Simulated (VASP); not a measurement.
These are LDA (Ceperley-Alder, Perdew-Zunger), VASP's LDA PAW potentials (set 64) (plane waves; VASP) values and carry that method's errors.

A VASP calculation is set up with these files.

File KPOINTS:
```
Automatic mesh
0
Gamma
8 8 8
0 0 0
```

POSCAR:
```
Ti3Al
1
    0.0000000000     3.1446785575     3.1446785575
    3.1446785575    -0.0000000000     3.1446785575
    3.1446785575     3.1446785575    -0.0000000000
Ti Al
3 1
Direct
  0.7500000000   0.7500000000   0.7500000000
  0.2500000000   0.2500000000   0.2500000000
  0.0000000000   0.0000000000   0.0000000000
  0.5000000000   0.5000000000   0.5000000000
```

### INCAR
```
SYSTEM=Ti3Al
PREC=Accurate; ENCUT=400; LREAL=F
LASPH=T
EDIFF=1E-6; NELM=100; ALGO=Normal
LMAXMIX=4
ISMEAR=1; SIGMA=0.1
ISPIN=2
IBRION=2; NSW=60; ISIF=3
EDIFFG=-0.02
LWAVE=F; LCHARG=F; LORBIT=10
```

POTCAR, in this order: Ti_sv Al (LDA.64 set). Program: vasp_std. The INCAR's line for the spin-polarised start is left out here.

Output of the run:

File OUTCAR:
```
 ion  position               nearest neighbor table
   1  0.750  0.750  0.750-   4 2.72   4 2.72   4 2.72   3 2.72   3 2.72   3 2.72   4 2.72   3 2.72
  LATTYP: Found a face centered cubic cell.
 ALAT       =     6.2893571150
 Subroutine PRICEL returns:
 Original cell was already a primitive cell.
 Subroutine GETGRP returns: Found 48 space group operations
The static configuration has the point symmetry O_h .
The dynamic configuration has the point symmetry O_h .
The overall configuration has the point symmetry O_h .
 Subroutine INISYM returns: Found 48 space group operations
 Subroutine IBZKPT returns following result:
 Found     29 irreducible k-points:

 Following reciprocal coordinates:
            Coordinates               Weight
  0.000000  0.000000  0.000000      1.000000
  0.125000  0.000000  0.000000      8.000000
  0.250000  0.000000  0.000000      8.000000
  0.375000  0.000000  0.000000      8.000000
  0.500000  0.000000  0.000000      4.000000
  0.125000  0.125000  0.000000      6.000000
  0.250000  0.125000  0.000000     24.000000
  0.375000  0.125000  0.000000     24.000000
  0.500000  0.125000  0.000000     24.000000
 -0.375000  0.125000  0.000000     24.000000
 -0.250000  0.125000  0.000000     24.000000
 -0.125000  0.125000  0.000000     12.000000
  0.250000  0.250000  0.000000      6.000000
  0.375000  0.250000  0.000000     24.000000
  0.500000  0.250000  0.000000     24.000000
 -0.375000  0.250000  0.000000     24.000000
 -0.250000  0.250000  0.000000     12.000000
  0.375000  0.375000  0.000000      6.000000
  0.500000  0.375000  0.000000     24.000000
 -0.375000  0.375000  0.000000     12.000000
  0.500000  0.500000  0.000000      3.000000
  0.375000  0.250000  0.125000     24.000000
  0.500000  0.250000  0.125000     48.000000
 -0.375000  0.250000  0.125000     24.000000
  0.500000  0.375000  0.125000     24.000000
 -0.375000  0.375000  0.125000     48.000000
 -0.250000  0.375000  0.125000     24.000000
 -0.375000  0.500000  0.125000     12.000000
 -0.250000  0.500000  0.250000      6.000000
   k-points           NKPTS =     29   k-points in BZ     NKDIM =     29   number of bands    NBANDS=     24
   number of dos      NEDOS =    301   number of ions     NIONS =      4
   total plane-waves  NPLWV =  27000
   dimension x,y,z NGX =    30 NGY =   30 NGZ =   30
   dimension x,y,z NGXF=    60 NGYF=   60 NGZF=   60
   ions per type =               3   1
   PREC   = accura    normal or accurate (medium, high low for compatibility)
   ISTART =      0    job   : 0-new  1-cont  2-samecut
   ICHARG =      2    charge: 1-file 2-atom 10-const
   ISPIN  =      2    spin polarized calculation?
   LNONCOLLINEAR =      F non collinear calculations
   LSORBIT =      F    spin-orbit coupling
   INIWAV =      1    electr: 0-lowe 1-rand  2-diag
   ENCUT  =  400.0 eV  29.40 Ry    5.42 a.u.   7.25  7.25  7.25*2*pi/ulx,y,z
   NELM   =    100;   NELMIN=  2; NELMDL= -5     # of ELM steps
   EDIFF  = 0.1E-05   stopping-criterion for ELM
   LREAL  =      F    real-space projection
   NLSPLINE    = F    spline interpolate recip. space projectors
   LMAXMIX     =    4 max onsite mixed and CHGCAR
   VOSKOWN=      0    Vosko Wilk Nusair interpolation
   EDIFFG = -.2E-01   stopping-criterion for IOM
   NSW    =     60    number of steps for IOM
   NBLOCK =      1;   KBLOCK =     60    inner block; outer block
   IBRION =      2    ionic relax: 0-MD 1-quasi-New 2-CG
   NFREE  =      1    steps in history (QN), initial steepest desc. (CG)
   ISIF   =      3    stress and relaxation
   ISYM   =      2    0-nonsym 1-usesym 2-fastsym
   TEIN   =    0.0    initial temperature
   TEBEG  =    0.0;   TEEND  =   0.0 temperature during run
   SMASS  =  -3.00    Nose mass-parameter (am)
...
```

File OSZICAR:
```
       N       E                     dE             d eps       ncg     rms          rms(c)
DAV:   1     0.396269412147E+03    0.39627E+03   -0.17309E+04  2784   0.160E+03
DAV:   2     0.126779986801E+02   -0.38359E+03   -0.38046E+03  2824   0.495E+02
DAV:   3    -0.304999765066E+02   -0.43178E+02   -0.42703E+02  5496   0.144E+02
DAV:   4    -0.338394049118E+02   -0.33394E+01   -0.33266E+01  3944   0.340E+01
DAV:   5    -0.339892922632E+02   -0.14989E+00   -0.14987E+00  4384   0.667E+00    0.166E+01
DAV:   6    -0.303616725835E+02    0.36276E+01   -0.21493E+01  3632   0.391E+01    0.456E+00
DAV:   7    -0.305240897777E+02   -0.16242E+00   -0.26384E+00  4344   0.155E+01    0.405E+00
DAV:   8    -0.304367934902E+02    0.87296E-01   -0.13120E+00  3712   0.910E+00    0.261E+00
DAV:   9    -0.304340214368E+02    0.27721E-02   -0.23070E-01  3312   0.470E+00    0.112E+00
DAV:  10    -0.304410406864E+02   -0.70192E-02   -0.35255E-02  3328   0.189E+00    0.303E-01
DAV:  11    -0.304406390039E+02    0.40168E-03   -0.48713E-03  4064   0.596E-01    0.178E-01
DAV:  12    -0.304408415122E+02   -0.20251E-03   -0.53983E-04  3800   0.176E-01    0.845E-02
DAV:  13    -0.304408814516E+02   -0.39939E-04   -0.23491E-04  3552   0.128E-01    0.155E-02
DAV:  14    -0.304408806646E+02    0.78702E-06   -0.12904E-05  4008   0.308E-02    0.956E-03
DAV:  15    -0.304408792546E+02    0.14100E-05   -0.12211E-06  1808   0.125E-02    0.446E-03
DAV:  16    -0.304408790976E+02    0.15700E-06   -0.58733E-07  1576   0.808E-03
   1 F= -.30440879E+02 E0= -.30441620E+02  d E =-.304409E+02  mag=     1.0921
```

OUTCAR:
```
------------------------ aborting loop because EDIFF is reached ----------------------------------------
  FORCE on cell =-STRESS in cart. coord.  units (eV):
  Direction    XX          YY          ZZ          XY          YZ          ZX
  --------------------------------------------------------------------------------------
  Total        0.0660108      0.0660108      0.0660108      0.0000000     -0.0000000     -0.0000000
  in kB        1.7004609      1.7004609      1.7004609      0.0000000     -0.0000000     -0.0000000
  external PRESSURE =       1.7004609 kB  Pullay stress =       0.0000000 kB
  volume of cell :       62.20
      direct lattice vectors                 reciprocal lattice vectors
     0.000000000  3.144678557  3.144678557    -0.158998763  0.158998763  0.158998763
     3.144678557  0.000000000  3.144678557     0.158998763 -0.158998763  0.158998763
     3.144678557  3.144678557  0.000000000     0.158998763  0.158998763 -0.158998763
 POSITION                                       TOTAL-FORCE (eV/Angst)
 -----------------------------------------------------------------------------------
      4.71702      4.71702      4.71702        -0.000000     -0.000000     -0.000000
      1.57234      1.57234      1.57234         0.000000      0.000000      0.000000
      0.00000      0.00000      0.00000         0.000000      0.000000      0.000000
      3.14468      3.14468      3.14468         0.000000      0.000000      0.000000
 -----------------------------------------------------------------------------------
    total drift:                                0.000000     -0.000000      0.000000
  FREE ENERGIE OF THE ION-ELECTRON SYSTEM (eV)
  ---------------------------------------------------
  free  energy   TOTEN  =       -30.4408790976 eV

  energy  without entropy=      -30.4431015748  energy(sigma->0) =      -30.44161992

 total charge

# of ion       s       p       d       tot
------------------------------------------
    1        2.228   6.141   1.998  10.367
    2        2.228   6.141   1.998  10.367
    3        2.269   6.100   2.066  10.435
    4        0.424   0.455   0.000   0.878
--------------------------------------------------
tot          7.148  18.838   6.062  32.048

 magnetization (x)

# of ion       s       p       d       tot
------------------------------------------
    1        0.001   0.022   0.119   0.142
    2        0.001   0.022   0.119   0.142
    3        0.005   0.015   0.532   0.552
    4       -0.003  -0.003   0.000  -0.006
--------------------------------------------------
tot          0.004   0.056   0.771   0.831

 reached required accuracy - stopping structural energy minimisation
```
(Selected blocks of OUTCAR.)

File OUTCAR:
```
 val. band max:        8.6831391155   @ k =   0.3750   0.1250   0.0000

 cond. band min:       8.6988594793   @ k =  -0.3750   0.3750   0.0000


 Fermi energy:         8.6916796919

 spin component 1

 k-point     1 :       0.0000    0.0000    0.0000
  band No.  band energies     occupation
      1     -47.1245      1.00000
      2     -46.9854      1.00000
      3     -46.8422      1.00000
      4     -23.8577      1.00000
      5     -23.8577      1.00000
      6     -23.8577      1.00000
      7     -23.7728      1.00000
      8     -23.7728      1.00000
      9     -23.7728      1.00000
     10     -23.3893      1.00000
     11     -23.3893      1.00000
     12     -23.3893      1.00000
     13       0.9694      1.00000
     14       6.7733      1.00000
     15       6.7733      1.00000
     16       6.8332      1.00000
     17       6.8332      1.00000
     18       6.8332      1.00000
     19       8.5827      1.03209
     20       8.5827      1.03209
     21       8.5827      1.03209
     22      11.0880      0.00000
     23      11.0880      0.00000
     24      11.0880      0.00000

 k-point     2 :       0.1250    0.0000    0.0000
  band No.  band energies     occupation
      1     -47.1157      1.00000
      2     -46.9880      1.00000
      3     -46.8487      1.00000
      4     -23.8948      1.00000
      5     -23.8802      1.00000
      6     -23.8802      1.00000
      7     -23.7536      1.00000
      8     -23.7536      1.00000
      9     -23.7197      1.00000
     10     -23.4075      1.00000
     11     -23.3862      1.00000
     12     -23.3862      1.00000
     13       1.1666      1.00000
     14       6.5813      1.00000
     15       6.5813      1.00000
     16       6.6262      1.00000
     17       7.1981      1.00000
     18       7.1981      1.00000
     19       8.4693      1.00363
     20       8.5464      1.02968
     21       8.5464      1.02968
     22      10.7768      0.00000
...
```

The run has a spin-polarised start.

The structure comes from a computed database's Ti3Al entry (Fm-3m); it is a hypothetical cubic cell, not the known hexagonal (D0_19) phase of Ti3Al, so its magnetic moment doesn't describe the real alloy. It was relaxed first, which changed the volume by -8 %. The start is the result of an earlier pass.
